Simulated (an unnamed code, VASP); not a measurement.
# TiTe2 in two plane-wave programs, part 2 of 2

Aim: how closely do two programs agree when they are given the same cell, functional and k mesh? The cell is taken from a series of runs on this material, whose earlier steps may have relaxed, scaled, displaced or heated it; both programs get it as it stands.

VASP 6.6.1 and the unnamed code.

So far: The structure; VASP: zone-centre phonons, PBE, pair 1.

## 3. The unnamed code: zone-centre phonons, PBE, pair 1

Level of this step: the unnamed code beside VASP: Kohn-Sham DFT, plane waves, PBE (unnamed code).

The unnamed code runs on its PAW soft_1 files.

The same cell, functional, mesh and smearing now go to the unnamed code, which takes its cutoff from its data sets.

File input.yaml:

```yaml
crystal:
  lattice:
    - [3.6789081462, 0.0, 0.0]
    - [-1.8394540731, 3.1860279128, 0.0]
    - [0.0, 0.0, 30.424]
  atoms:
    - { symbol: Ti, position: [0.0, 0.0, 0.328687878] }
    - { symbol: Te, position: [0.3333333333, 0.6666666667, 0.3870403005] }
    - { symbol: Te, position: [0.6666666667, 0.3333333333, 0.2703354555] }
  periodic: [true, true, false]
kpoints:
  mp_grid: { grid: [12, 12, 1] }
hamiltonian:
  xc: pbe
  pseudopotentials: { kind: paw, paw: { folder: soft_1 } }
scf:
  occupations: { method: methfessel_paxton, width: 0.2 }
output:
  eigenvalues: true
phonons:
  method: dfpt
```

The run is started by

```bash
$ dft run input.yaml --threads 8 --pin off --max-ram 16384MiB --backend cpu --events-out ev --progress --plain --runs-dir out
```

Numbers of over 12 decimals in the logs are rounded to 6 here.

The log of the run:

```text
Warning: crystal.symmetry: narrowed to the stabiliser of the run's FFT grids — unitary ops 12 → 6. A phonons.method: dfpt run fills in the rows of the dynamical matrix that it does not solve by its symmetry operations, which is exact only for operations that map its FFT grids onto themselves: filled in by any other, the frequencies could depend on the order in which like atoms are typed, or, by more than the grids' own error, on where the crystal sits among the grids' points. Excluded: 6 operations. The run can therefore solve more perturbations, solve them on more k-points, or both, and cost more. [rest of the remark cut]
Engine: dft, x86_64-unknown-linux-gnu
Pseudopotentials: kind: paw
Pseudopotential: Ti, paw, valence charge 12, recommended cutoff 420 eV (normal), soft_1/Ti.paw
Pseudopotential: Te, paw, valence charge 16, recommended cutoff 420 eV (normal), soft_1/Te.paw
Functional definition: PBE
  parameter kappa = 0.804
  parameter beta = 0.066725
  exchange = pbe_x(kappa = kappa, mu = beta*pi^2/3)
  correlation = pbe_c(beta = beta)
Crystal: 3 atoms, lattice volume = 356.603 Å³
Basis set: ecut = 420 eV, 6977 PW (Γ), exchange–correlation on 50×50×432 points (8 copies of the dense FFT grid, shifted against one another)
Bands: 27, of which v1, the nominal top of the filled ones, is band 22 counted from 1 (21 counted from 0)
Symmetry: 12 space group operations
k-points: 43 of 144 (irreducible under 2 space group operations, time reversal used)
Non-local potential: Ti, projectors of the file, l = 0: 3, l = 1: 2, l = 2: 3, l = 3: 1
Non-local potential: Te, projectors of the file, l = 0: 2, l = 1: 2, l = 2: 2, l = 3: 1
PAW form: soft (Blöchl's): semilocal exchange-correlation on the pseudo side does not see the compensation charge
PAW one-centre angular grid: Ti, 590 points (default); XC on 64 Gauss nodes
PAW one-centre angular grid: Te, 590 points (default); XC on 64 Gauss nodes
Initial density: superposition of atomic densities (neutral atoms: chi_scale 0, normalization atom)
Initial wavefunctions: pseudopotential atomic-orbital guess
Functional: x = pbe(κ = 0.804, μ = 0.219515), c = pbe(β = 0.066725)
SCF iter   1: F=—  HF=-16462.193093 eV  |F-HF|=—  |Δ(HF+E_count)|=         —  Δρ=1.31e-2  dr2=1.91e0  ethr=3.10e-3  ⟨swp⟩=13.4  Hψ=7906  notcnv=0
preconditioner: auto → LDOS  [metal: Δε(μ)=0.104 eV  Ē_g=6.300 eV  σ=0.200 eV  W_gap=0.42  n_scr=18 (ndim 8)  ℏωp=7.9 eV  f_vac=0.741  D(μ)=1.11/eV (n_scr^D=6)  β→1.0]
SCF iter   2: F=—  HF=-16462.934993 eV  |F-HF|=—  |Δ(HF+E_count)|=   7.42e-1  S|Δr|=    0.00e0  Δρ=1.84e-2  dr2=8.22e0  ethr=3.10e-3  ⟨swp⟩=5.1  Hψ=3285  notcnv=0  defer=1  recentre
SCF iter   3: F=—  HF=-16461.869334 eV  |F-HF|=—  |Δ(HF+E_count)|=    1.07e0  S|Δr|=    0.00e0  Δρ=5.15e-3  dr2=2.78e-1  ethr=3.10e-3  ⟨swp⟩=4.6  Hψ=3404  notcnv=0  defer=1
SCF iter   4: F=—  HF=-16461.836247 eV  |F-HF|=—  |Δ(HF+E_count)|=   3.31e-2  S|Δr|=    0.00e0  Δρ=1.87e-3  dr2=1.68e-2  ethr=6.31e-4  ⟨swp⟩=2.4  Hψ=1889  notcnv=0  defer=1
SCF iter   5: F=—  HF=-16461.832804 eV  |F-HF|=—  |Δ(HF+E_count)|=   3.44e-3  S|Δr|=    0.00e0  Δρ=2.93e-4  dr2=4.23e-4  ethr=3.82e-5  ⟨swp⟩=3.8  Hψ=2451  notcnv=0  defer=1
SCF iter   6: F=—  HF=-16461.832911 eV  |F-HF|=—  |Δ(HF+E_count)|=   1.07e-4  S|Δr|=    0.00e0  Δρ=5.48e-5  dr2=5.19e-6  ethr=9.61e-7  ⟨swp⟩=2.9  Hψ=2243  notcnv=0  defer=1
SCF iter   7: F=—  HF=-16461.832936 eV  |F-HF|=—  |Δ(HF+E_count)|=   2.51e-5  S|Δr|=    0.00e0  Δρ=1.84e-5  dr2=1.87e-6  ethr=1.18e-8  ⟨swp⟩=3.3  Hψ=2526  notcnv=0  defer=1
SCF iter   8: F=—  HF=-16461.833002 eV  |F-HF|=—  |Δ(HF+E_count)|=   6.59e-5  S|Δr|=    0.00e0  Δρ=2.27e-6  dr2=3.30e-8  ethr=4.25e-9  ⟨swp⟩=2.5  Hψ=1892  notcnv=0  defer=1
SCF iter   9: F=—  HF=-16461.833002 eV  |F-HF|=—  |Δ(HF+E_count)|=   6.08e-8  S|Δr|=    0.00e0  Δρ=5.44e-7  dr2=5.56e-10  ethr=7.50e-11  ⟨swp⟩=3.4  Hψ=2523  notcnv=0  defer=1
SCF iter  10: F=—  HF=-16461.833002 eV  |F-HF|=—  |Δ(HF+E_count)|=   8.10e-9  S|Δr|=    0.00e0  Δρ=1.49e-7  dr2=1.04e-10  ethr=1.26e-12  ⟨swp⟩=3.3  Hψ=2333  notcnv=0  defer=1
SCF iter  11: F=-16461.833002 eV  HF=-16461.833002 eV  |F-HF|=4.73e-11  |Δ(HF+E_count)|=   1.82e-9  S|Δr|=    0.00e0  Δρ=1.16e-8  dr2=1.32e-12  ethr=1.00e-12  ⟨swp⟩=13.5  Hψ=9212  notcnv=0
SCF 1 converged in 11 iterations: F = -16461.833002 eV  dr2 = 1.32e-12
  greatest PAW one-centre occupation: 0.999 electrons in one spin orbital (limit 2), on the Ti atom at site 0 (counted from 0), in its partial waves of l = 0
DFPT response loops at Γ: preconditioner auto → none (partly filled bands, converged f_vac=0.747); β = 0.50; Broyden in place of MSR1
SCF converged after 11 iterations
Stability not checked: this state was not tested for a lower state beside it, because cold or Methfessel-Paxton smearing, or corrected tetrahedra, fill the levels in a way that the test cannot read (fill_not_monotonic; see scf.lower_state_search)
Free energy (F): -16461.833002 eV
Harris-Foulkes:  -16461.833002 eV  (|F-HF|=4.73e-11)
Internal energy: -16461.837359 eV  (E = F + TS)
E sigma→0 (E₀):  -16461.834091 eV
Entropy (-TS):   0.004358 eV (1.453 meV/atom)
Fermi energy:    -4.738914 eV
--- Per-component energies (eV) ---
  E_band       = -1325.997148
  E_kinetic    = 624.382200
  E_local      = -90269.909373  (includes V_loc(G=0)·N_el)
  E_nonlocal   = 193.414238
  E_hartree    = 44721.220285
  E_xc         = -360.723909
  E_vxc        = -348.849426  (∫ρ·V_xc dr)
  E_paw        = -10385.718830  (= ΣΔE_a)
  E_vpaw       = -967.475615  (= ΣTr[D̂ρ^β])
  E_aug_tail   = 0.000102  (compensation charges beyond the density's cutoff)
  E_ewald      = 39015.497928
  E_smearing   = 0.004358  (= −TS)
  E_closure    = -0.000000  (closes the sum)
  Σ components = -16461.833002   (vs F -16461.833002, Δ=0.00e0)
--- Band table (eV; the first three rows and the last of 43) ---
  k-point 0: bands = [... 18 lower, -6.0670, -6.0670, -4.3383, -4.2534, -4.2534, -3.3872, -3.3872, -1.2609, ... 1 higher]
  k-point 1: bands = [... 18 lower, -6.0572, -5.9066, -4.7195, -4.4622, -4.3277, -3.4779, -3.2632, -1.7424, ... 1 higher]
  k-point 2: bands = [... 18 lower, -6.0517, -5.9570, -5.7118, -4.8224, -4.4123, -3.4809, -3.1495, -2.3812, ... 1 higher]
  k-point 42: bands = [... 18 lower, -7.4472, -7.1111, -7.0833, -6.4783, -3.7911, -3.6551, -3.1920, -2.7682, ... 1 higher]
--- Phonons (Γ-DFPT): 6 representative perturbations + reference, on 43 of 144 k-points (Σ response iterations 30) ---
  ASR residual: 7.580e-5 → 0.000e0 eV/Å²; symmetrization residual: 7.336e-5 eV/Å²
  The last average, over the group as it would stand without the narrowing to the FFT grids, took up to 5.756e-6 eV/Å² of the zone centre's force constants
  ASR residual per site (eV/Å²): 7.58e-5 7.40e-5 6.30e-5
  Γ frequencies (cm⁻¹): 0.00 0.00 0.00 91.77 91.77 136.60 171.37 171.37 273.24
  non-analytic LO–TO correction: not included (Born effective charges unavailable; polar crystals: no LO–TO splitting at Γ)
```

Wall time 19 s (8 threads of AMD EPYC 9B45 (Zen 5), shared host); peak memory 1.9 GiB.

Reading the cycles: dr2 is the Hartree energy of the density residual (eV), the measure of convergence; HF is the Harris–Foulkes estimate of the energy, which meets the free energy F at convergence.

## 4. Differences

Known differences besides the potentials themselves: the unnamed code cuts the interaction across the vacuum, VASP repeats the sheet without a dipole correction; the data sets hold 44 valence electrons in the unnamed code (on its PAW soft_1 files) and 24 in VASP; the cutoff is 420 eV in the unnamed code and 500 eV in VASP. Total energies have different zeros and are not compared.

The two programs side by side:

| quantity | unnamed code | VASP | difference |
| --- | --- | --- | --- |
| optical mode 1 to 2 (cm⁻¹) | 91.8 | 91.9 | -0.11 % |
| optical mode 3 (cm⁻¹) | 136.6 | 136.5 | +0.07 % |
| optical mode 4 to 5 (cm⁻¹) | 171.4 | 172.7 | -0.76 % |
| optical mode 6 (cm⁻¹) | 273.2 | 273.8 | -0.20 % |

Modes are paired by rising frequency, not by their patterns, so a pair may set unlike modes beside each other; they are those without the splitting of longitudinal modes. Where the cell holds vacuum, a pressure given here is an average over it and none of the material.

## 5. The unnamed code: zone-centre phonons, PBE, pair 2

Second derivatives magnify differences that forces hide, and they need a tight electronic threshold.

The cell is taken from a series of runs on this material, whose earlier steps may have relaxed, scaled, displaced or heated it; both programs get it as it stands.

input.yaml, the sections that differ from step 3:

```yaml
crystal:
  lattice:
    - [3.6413682672, 0.0, 0.0]
    - [-1.8206841336, 3.2510488906, 0.0]
    - [0.0, 0.0, 30.424]
  atoms:
    - { symbol: Ti, position: [0.0, 0.0, 0.328687878] }
    - { symbol: Te, position: [0.3309165446, 0.6618330892, 0.3867815929] }
    - { symbol: Te, position: [0.6690834554, 0.3381669108, 0.2705941631] }
  periodic: [true, true, false]
# kpoints, hamiltonian, scf, output, phonons: as in step 3
```

The log of the run:

```text
[...]
Crystal: 3 atoms, lattice volume = 360.167 Å³
Basis set: ecut = 420 eV, 7033 PW (Γ), exchange–correlation on 50×50×432 points (8 copies of the dense FFT grid, shifted against one another)
Bands: 27, of which v1, the nominal top of the filled ones, is band 22 counted from 1 (21 counted from 0)
Symmetry: 4 space group operations
[...]
k-point 2: bands = [... 18 lower, -6.0600, -5.9977, -5.7892, -4.7396, -4.4767, -3.5112, -3.1237, -2.4709, ... 1 higher]
  k-point 42: bands = [... 18 lower, -7.4126, -7.0874, -7.0624, -6.4879, -3.8637, -3.7007, -3.1662, -2.8268, ... 1 higher]
[...]
ASR residual: 8.623e-5 → 0.000e0 eV/Å²; symmetrization residual: 5.185e-5 eV/Å²
[...]
ASR residual per site (eV/Å²): 4.77e-5 8.62e-5 8.26e-5
  Γ frequencies (cm⁻¹): 0.00 0.00 0.00 91.71 91.99 136.10 160.69 170.87 270.58
[...]
[key lines of the parts left out:]
SCF converged after 11 iterations
Free energy (F): -16461.835148 eV
Fermi energy:    -4.763414 eV
```

The job ended after 25 s (8 threads of AMD EPYC 9B45 (Zen 5), shared host; peak memory 2 GiB).

## 6. VASP: zone-centre phonons, PBE, pair 2

The same cell, functional, mesh and smearing now go to VASP, with its own data sets.

File INCAR:

```
SYSTEM = TiTe2
PREC = Accurate
ENCUT = 500
EDIFF = 1E-08
NELM = 120
ISMEAR = 1
SIGMA = 0.2
LREAL = .FALSE.
ALGO = Normal
GGA = PE
NBANDS = 18
LASPH = .TRUE.
LORBIT = 11
LWAVE = .FALSE.
LCHARG = .FALSE.
ISIF = 2
IBRION = 8
GGA_COMPAT = .FALSE.
NELMDL = -8
KPAR = 2
```

File POSCAR:

```
TiTe2
1.0
    3.6413682672      0.0000000000      0.0000000000
   -1.8206841336      3.2510488906      0.0000000000
    0.0000000000      0.0000000000     30.4240000000
Ti Te
1 2
Direct
    0.0000000000      0.0000000000      0.3286878780
    0.3309165446      0.6618330892      0.3867815929
    0.6690834554      0.3381669108      0.2705941631
```

File KPOINTS:

```
Automatic mesh
0
Gamma
12 12 1
0 0 0
```

The projector-augmented-wave data sets are Ti_sv and Te (PBE family, release 64).

The run is started by

```bash
$ mpirun -np 2 vasp_std
```

The log of the run:

```text
[... set-up lines as in an earlier step ...]
 entering main loop
       N       E                     dE             d eps       ncg     rms          rms(c)
DAV:   1     0.149305439918E+03    0.14931E+03   -0.99160E+03  1900   0.937E+02
DAV:   2     0.130551621627E+01   -0.14800E+03   -0.14543E+03  2084   0.223E+02
DAV:   3    -0.172127530946E+02   -0.18518E+02   -0.18424E+02  2820   0.712E+01
DAV:   4    -0.182781276270E+02   -0.10654E+01   -0.10613E+01  2176   0.167E+01
[...]
DAV:  30    -0.161716515765E+02   -0.68538E-07   -0.29643E-11  1326   0.132E-04    0.131E-04
DAV:  31    -0.161716515933E+02   -0.16862E-07    0.56112E-10  1038   0.656E-05    0.590E-05
DAV:  32    -0.161716515993E+02   -0.60168E-08    0.60712E-10  1052   0.612E-05
   1 F= -.16171652E+02 E0= -.16173447E+02  d E =0.538479E-02
 Linear response reoptimize wavefunctions to high precision
DAV:   1    -0.161716516021E+02   -0.27676E-08    0.64454E-10  1144   0.387E-05
DAV:   2    -0.161716516021E+02    0.40018E-10    0.67730E-10   988   0.144E-05
 Linear response DOF=           6
 Linear response progress:
[...]
RMM:  12    -0.410680076163E-01    0.97220E-08    0.14550E-07  4198   0.335E-04    0.209E-05
RMM:  13    -0.410680199698E-01   -0.12354E-07   -0.73080E-08  4193   0.191E-04    0.828E-06
RMM:  14    -0.410680253387E-01   -0.53689E-08   -0.16715E-08  4218   0.118E-04    0.421E-06
 first order change of Fermi-energy  -0.59506E-02
 force on displaced ion       2 direction 2 :   0.000  -3.078   0.201
 Linear response progress:
  Degree of freedom:   6/  6
       N       E                     dE             d eps       ncg     rms          rms(c)
RMM:   1    -0.835326303499E-01   -0.83533E-01    0.36479E-02  3669   0.127E+00
RMM:   2    -0.818656695657E-01    0.16670E-02   -0.49235E-03  3335   0.368E-01    0.126E-01
RMM:   3    -0.820640988698E-01   -0.19843E-03   -0.10048E-03  3078   0.215E-01    0.115E-01
RMM:   4    -0.820009929990E-01    0.63106E-04   -0.46917E-04  3082   0.167E-01    0.583E-02
[...]
RMM:  17    -0.820762460013E-01   -0.24088E-07   -0.97107E-08  3885   0.921E-05    0.212E-05
RMM:  18    -0.820762560607E-01   -0.10059E-07   -0.58798E-08  3902   0.686E-05    0.105E-05
RMM:  19    -0.820762642312E-01   -0.81704E-08   -0.71721E-08  3960   0.537E-05    0.882E-06
 first order change of Fermi-energy   0.40262E+00
 force on displaced ion       2 direction 3 :   0.000   0.213  -7.052
 Linear response finished
```

From OUTCAR (step 6):

```text
  Total        1.0212003      0.2780150      0.0205339      0.0000000     -0.0015397      0.0000000
  in kB        4.5427317      1.2367286      0.0913436      0.0000000     -0.0068492      0.0000000
  external PRESSURE =       1.9569346 kB  Pullay stress =       0.0000000 kB

 POSITION                                       TOTAL-FORCE (eV/Angst)
 -----------------------------------------------------------------------------------
      0.00000      0.00000     10.00000         0.000000     -0.000000      0.000000
      0.00000      2.15165     11.76744         0.000000     -0.000279      0.009454
      1.82068      1.09940      8.23256         0.000000      0.000279     -0.009454
 -----------------------------------------------------------------------------------
    total drift:                               -0.000000     -0.000001     -0.000005

[... 2 further parts left out ...]
```

## 7. Differences

What differs besides the data sets and the points named for the pairs above, as far as they apply: the data sets hold 44 valence electrons in the unnamed code (on its PAW soft_1 files) and 24 in VASP. Total energies have different zeros and are not compared.

Compared:

| quantity | unnamed code | VASP | difference |
| --- | --- | --- | --- |
| optical mode 1 (cm⁻¹) | 91.7 | 91.6 | +0.09 % |
| optical mode 2 (cm⁻¹) | 92.0 | 92.1 | -0.15 % |
| optical mode 3 (cm⁻¹) | 136.1 | 136.1 | +0.01 % |
| optical mode 4 (cm⁻¹) | 160.7 | 162.1 | -0.85 % |
| optical mode 5 (cm⁻¹) | 170.9 | 171.9 | -0.61 % |
| optical mode 6 (cm⁻¹) | 270.6 | 271.1 | -0.18 % |

Modes are paired by rising frequency, not by their patterns, so a pair may set unlike modes beside each other; they are those without the splitting of longitudinal modes. Where the cell holds vacuum, a pressure given here is an average over it and none of the material.

## 8. What came out

| Property | Result |
| --- | --- |
| r.m.s. difference of the optical zone-centre modes, each program's sorted by frequency (zone-centre phonons, PBE, pair 1) | 0.79 cm⁻¹ |
| difference in optical mode 4 to 5 (zone-centre phonons, PBE, pair 1) | -0.8 % |
| r.m.s. difference of the optical zone-centre modes, each program's sorted by frequency (zone-centre phonons, PBE, pair 2) | 0.74 cm⁻¹ |
| difference in optical mode 4 (zone-centre phonons, PBE, pair 2) | -0.9 % |

**Reading.** The r.m.s. difference of the optical zone-centre modes, each program's sorted by frequency is 0.79 cm⁻¹ (zone-centre phonons, PBE, pair 1). The data sets hold unlike numbers of valence electrons (44 in the unnamed code and 24 in VASP), so part of the differences may come from the potentials. Among the rows given in per cent, the largest difference of the zone-centre phonons, PBE, pair 1 pair is in optical mode 4 to 5, -0.8 %. Among the rows given in per cent, the largest difference of the zone-centre phonons, PBE, pair 2 pair is in optical mode 4, -0.9 %. Such differences can come from data sets, numerical settings and the points named under the comparisons, not from the functional's error against experiment.

[Lines on the potential files, build, host, timing and source positions are cut from VASP's logs without a mark.]

[Logs are printed without paths, hosts, clocks, repeated set-up lines and the standing remarks that a program may print on its own settings, such as how far it seeks lower states.]

[Hosts, paths, dates, database ids (printed as entryN), source tags and the programs' standing remarks are cut or masked in the printed files.]

[VASP runs that did not converge can be left out without a line of their own.]
